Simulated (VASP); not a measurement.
# CeAl3Pd2 (P1) in VASP: notebook

Runs on CeAl3Pd2. Level: r2SCAN. Tasks: single point.

All numbers are computed with VASP 6.6.1; they aren't measurements. Logs are shortened: lines on timing, memory, paths and dates and some standing lists are left out, and cuts for length are marked.

## Step 1: The cell of the first run

The typed cell holds 6 atoms: a = 4.191 Å, b = 5.541 Å, c = 5.468 Å, α = 120.68°, β = 90.05°, γ = 90.64°.

## Step 2: Single point, r2SCAN

File POSCAR:

```
CeAl3Pd2
1.0
   -0.0237780000     -0.0161850000      4.1912060000
    5.5411790000     -0.0113690000     -0.0305720000
   -2.7804360000      4.7080140000     -0.0027360000
Ce Al Pd
1 3 2
Direct
    0.4094630000      0.6620340000      0.2233120000
    0.9133530000      0.1552580000      0.2165950000
    0.9112770000      0.1637830000      0.7289540000
    0.9065170000      0.6682730000      0.7218680000
    0.4209270000      0.3155010000      0.5551840000
    0.4043560000      0.0019850000      0.9111010000
```

File INCAR.step1:

```
SYSTEM = CeAl3Pd2
ALGO     = Normal         ! electronic algorithm
EDIFF    = 1E-4           ! SCF threshold, eV
ENCUT    = 520            ! plane-wave cutoff, eV
GGA      = PE             ! functional
ISMEAR   = -1             ! smearing method
LASPH    = .True.         ! aspherical terms in the spheres
LCHARG   = .False.        ! write CHGCAR
LREAL    = .False.        ! projectors in reciprocal space
LWAVE    = .True.         ! write WAVECAR
NBANDS   = 30             ! bands
NELM     = 100            ! most SCF steps
PREC     = Accurate       ! precision mode
SIGMA    = 0.15           ! smearing width, eV
```

File INCAR.step2:

```
SYSTEM = CeAl3Pd2
ALGO     = Normal         ! electronic algorithm
EDIFF    = 1E-6           ! SCF threshold, eV
ENCUT    = 520            ! plane-wave cutoff, eV
ISIF     = 2              ! what is computed and relaxed
ISMEAR   = -1             ! smearing method
ISTART   = 1            
LASPH    = .True.         ! aspherical terms in the spheres
LCHARG   = .False.        ! write CHGCAR
LMIXTAU  = .True.       
LREAL    = .False.        ! projectors in reciprocal space
LWAVE    = .False.        ! write WAVECAR
METAGGA  = R2SCAN         ! meta-GGA
NBANDS   = 30             ! bands
NELM     = 100            ! most SCF steps
PREC     = Accurate       ! precision mode
SIGMA    = 0.15           ! smearing width, eV
```

File KPOINTS:

```
k-points
0
Gamma
  3 3 3
  0 0 0
```

Potentials or basis: VASP PAW PBE potentials, release 64 (Ce, Al, Pd).

The run is started by

```sh
$ cat potpaw_PBE.64/Ce/POTCAR potpaw_PBE.64/Al/POTCAR potpaw_PBE.64/Pd/POTCAR > POTCAR
$ cp INCAR.step1 INCAR
$ mpirun -np 1 vasp_std > vasp.out
$ cp INCAR.step2 INCAR
$ mpirun -np 1 vasp_std > vasp.out
```

OUTCAR:

```text
SYSTEM = CeAl3Pd2
   EDIFF = 1E-6
   ENCUT = 520
   ISIF = 2
   ISMEAR = -1
   ISTART = 1
   LASPH = .True.
   LREAL = .False.
   METAGGA = R2SCAN
   NELM = 100
   PREC = Accurate

 ion  position               nearest neighbor table
   1  0.409  0.662  0.223-   5 3.11   6 3.12   5 3.14   6 3.15   6 3.23   5 3.25
   2  0.913  0.155  0.217-   6 2.52   6 2.56   5 2.62   5 2.65   4 2.67   3 2.69   4 2.78   3 2.78

   3  0.911  0.164  0.729-   5 2.59   5 2.64   6 2.65   6 2.68   2 2.69   4 2.73   2 2.78   4 2.82

   4  0.907  0.668  0.722-   6 2.61   5 2.62   6 2.66   2 2.67   3 2.73   5 2.75   2 2.78   3 2.82

   5  0.421  0.316  0.555-   3 2.59   2 2.62   4 2.62   3 2.64   2 2.65   4 2.75   6 3.03   1 3.11
                             1 3.14   6 3.20   1 3.25   6 3.27
   6  0.404  0.002  0.911-   2 2.52   2 2.56   4 2.61   3 2.65   4 2.66   3 2.68   5 3.03   1 3.12
                             1 3.15   5 3.20   1 3.23   5 3.27

  LATTYP: Found a triclinic cell.
 ALAT       =     5.4480533763
 B/A-ratio  =     1.0036143033
 C/A-ratio  =     0.7693215190
 COS(alpha) =     0.0009404877
 COS(beta)  =     0.0123173895
 COS(gamma) =     0.4846119108

  Lattice vectors:

 A1 = (  -2.7607430000,  -4.6966450000,   0.0333080000)
 A2 = (   2.7804360000,  -4.7080140000,   0.0027360000)
 A3 = (  -0.0237780000,  -0.0161850000,   4.1912060000)

Analysis of symmetry for initial positions (statically):
=====================================================================
 Subroutine PRICEL returns:
 Original cell was already a primitive cell.

 Routine SETGRP: Setting up the symmetry group for a
 triclinic supercell.

 Subroutine GETGRP returns: Found  1 space group operations
 (whereof  1 operations were pure point group operations)
 out of a pool of  2 trial point group operations.

The static configuration has the point symmetry C_1 .

Analysis of symmetry for dynamics (positions and initial velocities):
=====================================================================
 Subroutine PRICEL returns:
 Original cell was already a primitive cell.

 Routine SETGRP: Setting up the symmetry group for a
 triclinic supercell.

 Subroutine GETGRP returns: Found  1 space group operations
 (whereof  1 operations were pure point group operations)
 out of a pool of  2 trial point group operations.

The dynamic configuration has the point symmetry C_1 .

 Subroutine INISYM returns: Found  1 space group operations
 (whereof  1 operations are pure point group operations),
 and found     1 'primitive' translations

----------------------------------------------------------------------------------------

                                     Primitive cell

  volume of cell :     109.2024

  direct lattice vectors                    reciprocal lattice vectors
    -0.023778000 -0.016185000  4.191206000     0.001318327  0.000917234  0.238605831
     5.541179000 -0.011369000 -0.030572000     0.180693887  0.106714152  0.001437225
    -2.780436000  4.708014000 -0.002736000     0.000440875  0.212664635  0.000823739

  length of vectors
     4.191304699  5.541274999  5.467744294     0.238611236  0.209857706  0.212666687

  position of ions in fractional coordinates (direct lattice)
     0.409463000  0.662034000  0.223312000
     0.913353000  0.155258000  0.216595000
     0.911277000  0.163783000  0.728954000
     0.906517000  0.668273000  0.721868000
     0.420927000  0.315501000  0.555184000
     0.404356000  0.001985000  0.911101000

  ion indices of the primitive-cell ions
   primitive index   ion index
                 1           1
                 2           2
                 3           3
                 4           4
                 5           5
                 6           6

----------------------------------------------------------------------------------------

 KPOINTS: k-points

Automatic generation of k-mesh.
 Grid dimensions read from file:
 generate k-points for:    3    3    3

 Generating k-lattice:

  Cartesian coordinates                     Fractional coordinates (reciprocal lattice)
     0.000439442  0.000305745  0.079535277     0.333333333  0.000000000  0.000000000
     0.060231296  0.035571384  0.000479075     0.000000000  0.333333333 -0.000000000
     0.000146958  0.070888212  0.000274580     0.000000000  0.000000000  0.333333333

  Length of vectors
     0.079537079  0.069952569  0.070888896

  Shift w.r.t. Gamma in fractional coordinates (k-lattice)
     0.000000000  0.000000000  0.000000000

 Subroutine IBZKPT returns following result:
 ===========================================

 Found     14 irreducible k-points:

 Following reciprocal coordinates:
            Coordinates               Weight
  0.000000  0.000000  0.000000      1.000000
  0.333333  0.000000 -0.000000      2.000000
 -0.000000  0.333333 -0.000000      2.000000
  0.333333  0.333333 -0.000000      2.000000
 -0.333333  0.333333 -0.000000      2.000000
  0.000000  0.000000  0.333333      2.000000
  0.333333  0.000000  0.333333      2.000000
 -0.333333  0.000000  0.333333      2.000000
  0.000000  0.333333  0.333333      2.000000
  0.333333  0.333333  0.333333      2.000000
 -0.333333  0.333333  0.333333      2.000000
  0.000000 -0.333333  0.333333      2.000000
  0.333333 -0.333333  0.333333      2.000000
 -0.333333 -0.333333  0.333333      2.000000
   k-points           NKPTS =     14   k-points in BZ     NKDIM =     14   number of bands    NBANDS=     30
   number of dos      NEDOS =    301   number of ions     NIONS =      6
   total plane-waves  NPLWV =  56448
   dimension x,y,z NGX =    32 NGY =   42 NGZ =   42
   dimension x,y,z NGXF=    64 NGYF=   84 NGZF=   84
   ions per type =               1   3   2
   NGX,Y,Z   is equivalent  to a cutoff of  12.69, 12.60, 12.77 a.u.
   NGXF,Y,Z  is equivalent  to a cutoff of  25.39, 25.20, 25.54 a.u.
 SYSTEM =  CeAl3Pd2
   PREC   = accura    normal or accurate (medium, high low for compatibility)
   ISTART =      1    job   : 0-new  1-cont  2-samecut
   ICHARG =      0    charge: 1-file 2-atom 10-const
   ISPIN  =      1    spin polarized calculation?
   LNONCOLLINEAR =      F non collinear calculations
   LSORBIT =      F    spin-orbit coupling
   LASPH  =      T    aspherical Exc in radial PAW
   ENCUT  =  520.0 eV  38.22 Ry    6.18 a.u.   7.79 10.30 10.17*2*pi/ulx,y,z
   NELM   =    100;   NELMIN=  2; NELMDL=  0     # of ELM steps
   EDIFF  = 0.1E-05   stopping-criterion for ELM
   LREAL  =      F    real-space projection
   EDIFFG = 0.1E-04   stopping-criterion for IOM
   NSW    =      0    number of steps for IOM
   IBRION =     -1    ionic relax: 0-MD 1-quasi-New 2-CG
   NFREE  =      0    steps in history (QN), initial steepest desc. (CG)
   ISIF   =      2    stress and relaxation
   ISYM   =      2    0-nonsym 1-usesym 2-fastsym
   POTIM  = 0.5000    time-step for ionic-motion
   TEBEG  =    0.0;   TEEND  =   0.0 temperature during run
   PSTRESS=    0.0 pullay stress
   NELECT =      41.0000    total number of electrons
   NUPDOWN=      -1.0000    fix difference up-down
   EMIN   =  10.00;   EMAX   =-10.00  energy-range for DOS
   EFERMI =   0.00;   METHOD = LEGACY
   ISMEAR =    -1;   SIGMA  =   0.15  broadening in eV -4-tet -1-fermi 0-gaus
   EFERMI_NEDOS =   21; number of points for ismear=-14 and -15
   IALGO  =     38    algorithm
   IMIX   =      4    mixing-type and parameters
     AMIX     =   0.40;   BMIX     =  1.00
     AMIX_MAG =   1.60;   BMIX_MAG =  1.00
  volume/ion in A,a.u.               =      18.20       122.82
  Fermi-wavevector in a.u.,A,eV,Ry     =   1.181024  2.231812 18.977643  1.394817
  Thomas-Fermi vector in A             =   2.317305
   LORBIT       =      0    0 simple, 1 ext, 2 COOP (PROOUT), +10 PAW based schemes
   METAGGA = R2SCAN    functional components
   LHFCALC =     F    Hartree Fock is set to
   AEXX    =    0.0000 exact exchange contribution
   IVDW    =     0    specifies the selected vdW correction
   LEPSILON=     F    determine dielectric tensor
   LRPA    =     F    only Hartree local field effects (RPA)
 non-spin polarized calculation
  energy-cutoff  :      520.00
  volume of cell :      109.20
 maximum number of plane-waves:      2962
   NGX = 15   NGY = 21   NGZ = 21

 number of electron      41.0000003 magnetization

 Free energy of the ion-electron system (eV)
  ---------------------------------------------------
  ext. energy  EPLUGINS =         0.00000000
  ---------------------------------------------------
  free energy    TOTEN  =      -102.15572743 eV

  energy without entropy =     -101.65106451  energy(sigma->0) =     -101.90339597

 E-fermi :   8.5436     XC(G=0): -11.9100

 val. band max:        8.5355351441   @ k =  -0.3333   0.0000   0.3333
 cond. band min:       8.5685906199   @ k =   0.0000  -0.3333   0.3333
 fundamental gap:      0.0330554758
 Fermi energy:         8.5436109562

 k-point     1 :       0.0000    0.0000    0.0000
  band No.  band energies     occupation
      1     -27.3351      2.00000
      2      -9.7124      2.00000
      3      -9.7078      2.00000
      4      -9.5034      2.00000
      5      -1.2781      2.00000
      6       2.4411      2.00000
[... 22 lines left out ...]
     29       9.5796      0.00200
     30      11.0876      0.00000

 k-point     2 :       0.3333    0.0000   -0.0000
  band No.  band energies     occupation
      1     -27.3245      2.00000
      2      -9.7099      2.00000
      3      -9.6854      2.00000
      4      -9.6809      2.00000
      5      -0.1861      2.00000
      6       3.1231      2.00000
[... 22 lines left out ...]
     29      10.5225      0.00000
     30      10.9519      0.00000

 k-point     3 :      -0.0000    0.3333   -0.0000
  band No.  band energies     occupation
      1     -27.3338      2.00000
      2      -9.7484      2.00000
      3      -9.7075      2.00000
      4      -9.5027      2.00000
      5      -0.5643      2.00000
      6       1.2703      2.00000
[... 352 lines left out ...]
     29      10.6383      0.00000
     30      11.1169      0.00000

 k-point    14 :      -0.3333   -0.3333    0.3333
  band No.  band energies     occupation
      1     -27.3234      2.00000
      2      -9.7105      2.00000
      3      -9.7025      2.00000
      4      -9.6835      2.00000
      5       0.3170      2.00000
      6       1.9499      2.00000
[... 22 lines left out ...]
     29      10.6705      0.00000
     30      11.1991      0.00000

------------------------ aborting loop because EDIFF is reached ----------------------------------------

  FORCE on cell =-STRESS in cart. coord.  units (eV):
  Direction    XX          YY          ZZ          XY          YZ          ZX
  --------------------------------------------------------------------------------------
  -------------------------------------------------------------------------------------
  Total       -1.8784252     -0.4514337      0.5212819      0.2134961      0.2919003      0.4665742
  in kB      -27.5595525     -6.6232664      7.6480532      3.1323352      4.2826521      6.8454030
  external PRESSURE =      -8.8449219 kB  Pullay stress =       0.0000000 kB

 VOLUME and BASIS-vectors are now :
 -----------------------------------------------------------------------------
  energy-cutoff  :      520.00
  volume of cell :      109.20
      direct lattice vectors                 reciprocal lattice vectors
    -0.023778000 -0.016185000  4.191206000     0.001318327  0.000917234  0.238605831
     5.541179000 -0.011369000 -0.030572000     0.180693887  0.106714152  0.001437225
    -2.780436000  4.708014000 -0.002736000     0.000440875  0.212664635  0.000823739

 POSITION                                       TOTAL-FORCE (eV/Angst)
 -----------------------------------------------------------------------------------
      3.03781      1.03720      1.69529        -0.148384      0.155232      0.041308
      0.23637      1.00318      3.82271         0.085438      0.690668     -0.080175
     -1.14093      3.41531      3.81235         0.146699     -0.166522      0.026009
      1.67436      3.37630      3.77699        -0.418587     -0.255707      0.087822
      0.19459      2.60341      1.75303         0.258400      0.083547     -0.297931
     -2.53187      4.28291      1.69219         0.076435     -0.507218      0.222966
 -----------------------------------------------------------------------------------
    total drift:                               -0.000009      0.000223      0.000961

  FREE ENERGIE OF THE ION-ELECTRON SYSTEM (eV)
  ---------------------------------------------------
  free  energy   TOTEN  =      -102.1557274289 eV

  energy  without entropy=     -101.6510645149  energy(sigma->0) =     -101.90339597
```

It took 3.1 min on 1 thread of AMD EPYC 7R13 (Zen 3), shared host; peak memory 0.24 GiB.

What came out:

| Property | Result |
| --- | --- |
| Free energy | -102.1557 eV |
| Pressure | -0.9 GPa |
| Largest force | 0.701 eV/Å |
| Band gap on the k mesh | zero (an odd number of electrons rules out a gap without spin polarisation) |

Forces in eV/Å, atoms in the order of the input:
```
Ce  -0.148  0.155  0.041
Al   0.085  0.691 -0.080
Al   0.147 -0.167  0.026
Al  -0.419 -0.256  0.088
Pd   0.258  0.084 -0.298
Pd   0.076 -0.507  0.223
```

Stress tensor (GPa, compression positive):
```
-2.76  0.31  0.68
 0.31 -0.66  0.43
 0.68  0.43  0.76
```

Levels at points of the mesh, in eV from the Fermi level:
| k point | band 18 | band 19 | band 20 | band 21 | band 22 | band 23 | band 24 | band 25 |
| --- | --- | --- | --- | --- | --- | --- | --- | --- |
| (0.00, 0.00, 0.00) | -1.13 | -0.93 | -0.85 | -0.78 | -0.58 | 0.56 | 0.65 | 0.65 |

Caveat: the k points lie up to 0.50 Å⁻¹ apart, too coarse for converged energies and pressures of a metal; the PAW data sets were made with another functional, which shifts forces and pressure a little; spin-orbit coupling is left out, which moves the levels of the heavy elements; semilocal functionals describe open f shells poorly, which spoils levels, moments and volumes. Spin polarisation is off, so any magnetic state and its effect on volume and gap are missing.

[end of part 1 of 2]

The gap in the log of VASP goes by the Fermi energy; the results here count the filled bands.